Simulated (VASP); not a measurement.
```yaml
crystal:
  lattice:
    - [0.00000, 2.72415, 2.72415]
    - [2.72415, 0.00000, 2.72415]
    - [2.72415, 2.72415, 0.00000]
  atoms:
    - { symbol: Ge, position: [0.00000, 0.00000, 0.00000] }
    - { symbol: F, position: [0.25000, 0.25000, 0.25000] }
    - { symbol: F, position: [0.75000, 0.75000, 0.75000] }
```

Level of theory: PBEsol GGA, VASP's PBE PAW potentials (set 64) (plane waves; VASP 6.6.1). Numerical set-up: 600 eV cut-off, 6×6×6 Γ-centred mesh, Gaussian smearing of 0.050 eV, potentials Ge_d F.

Each row applies one change to this cell, which was relaxed at other settings and keeps the small stress of the first row; at a fixed cut-off the stress holds a Pulay part, so it need not integrate to ΔE exactly. Stress is in GPa, positive when the cell is compressed; gaps are those on the k-mesh, and 0.00 means metallic.

```tsv
change	ΔE (meV/atom)	σxx	σyy	σzz	largest shear component, with its sign (GPa)	largest force (eV/Å)	gap (eV)
none	0.0	0.02	0.02	0.02	0.00	0.000	3.69
shear strain γ_xy = +3.0 %	0.8	0.11	0.11	0.11	-0.65	0.044	3.66
atom 1 (Ge) moved by -0.100 Å along z	-1.6	0.10	0.10	0.50	0.00	0.090	3.69
atom 2 (F) moved by 0.025 Å along y	0.2	0.02	0.05	0.02	-0.14	0.067	3.67
isotropic strain of +1.5 %	6.2	-3.84	-3.84	-3.84	0.00	0.000	3.70
shear strain γ_xz = +1.5 %	0.2	0.04	0.04	0.04	-0.32	0.022	3.68
atom 3 (F) moved by 0.025 Å along z	0.2	0.02	0.02	0.05	0.14	0.067	3.67
atom 1 (Ge) moved by -0.150 Å along x	-3.3	1.07	0.22	0.22	0.00	0.115	3.69
biaxial strain of +1.0 % in the yz plane	1.1	-1.22	-2.09	-2.09	0.00	0.000	3.67
```

Failed runs are left out, and for metals the shear rows, which the mesh's noise covers.

The structure was generated: GeF2 was put into the fluorite type (Fm-3m), which need not be its known phase. The cubic cell is not an energy minimum: symmetry holds Ge at its site, and moving it off lowers the energy.
